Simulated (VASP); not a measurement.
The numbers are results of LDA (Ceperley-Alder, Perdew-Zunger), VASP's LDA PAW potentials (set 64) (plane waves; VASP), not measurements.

Input for VASP

### INCAR
```
# general
SYSTEM    =  Mg3Sb2
PREC      =  Accurate
ENCUT     =  300   # plane-wave cut-off (eV)
LREAL     =  .FALSE.
LASPH     =  .TRUE.   # aspherical one-centre terms

# electronic loop
EDIFF     =  1E-8   # SCF stop (eV)
NELM      =  100   # most electronic steps
ALGO      =  Normal   # blocked Davidson
LMAXMIX   =  4

# smearing
ISMEAR    =  -1   # Fermi-Dirac
SIGMA     =  0.02   # width (eV)

# ions
IBRION    =  8   # DFPT with symmetry
NSW       =  1   # most ionic steps
ISIF      =  2

# output
LWAVE     =  .FALSE.
LCHARG    =  .FALSE.

# other
LEPSILON  =  .TRUE.
```

File POSCAR:
```
Mg3Sb2
1
    2.2800000000    -3.9490760000     0.0000000000
    2.2800000000     3.9490760000     0.0000000000
    0.0000000000     0.0000000000     7.2300000000
Mg Sb
3 2
Direct
  0.0000000000   0.0000000000   0.0000000000
  0.3333330000   0.6666670000   0.6340000000
  0.6666670000   0.3333330000   0.3660000000
  0.3333330000   0.6666670000   0.2280000000
  0.6666670000   0.3333330000   0.7720000000
```

KPOINTS:
```
kpoints
0
G
  4 4 3
0 0 0
```

POTCAR, in this order: Mg Sb (LDA.64 set). Program: vasp_std.

Problem. Estimate the energy per atom (σ→0), pressure.

Solution. 
```json
{
  "energy per atom (σ→0)": "-3.382 eV/atom",
  "pressure": "-1.79 GPa"
}
```

OSZICAR:
```
...
RMM:   4    -0.368427298717E-01   -0.11340E-03   -0.83624E-05   359   0.343E-02    0.977E-03
RMM:   5    -0.368932138290E-01   -0.50484E-04   -0.64805E-06   356   0.121E-02    0.183E-03
RMM:   6    -0.369001324470E-01   -0.69186E-05   -0.39702E-07   371   0.286E-03    0.785E-04
RMM:   7    -0.368980609893E-01    0.20715E-05   -0.55946E-08   363   0.990E-04    0.181E-04
RMM:   8    -0.368976307075E-01    0.43028E-06   -0.49658E-09   378   0.221E-04    0.613E-05
RMM:   9    -0.368979144581E-01   -0.28375E-06    0.84634E-10   372   0.122E-04    0.130E-05
RMM:  10    -0.368979106510E-01    0.38070E-08    0.21937E-09   398   0.645E-05    0.362E-06
 Linear response finished
```

The structure is a typed Mg3Sb2 crystal (P-3m1). The cell was not relaxed at this level. The run is one of a series of settings (EDIFF = 1E-8, GGA removed, IBRION = 8, LEPSILON = .TRUE., NSW = 1, POTCAR Mg Sb (LDA.64 set) against the base run), some of them coarse on purpose.
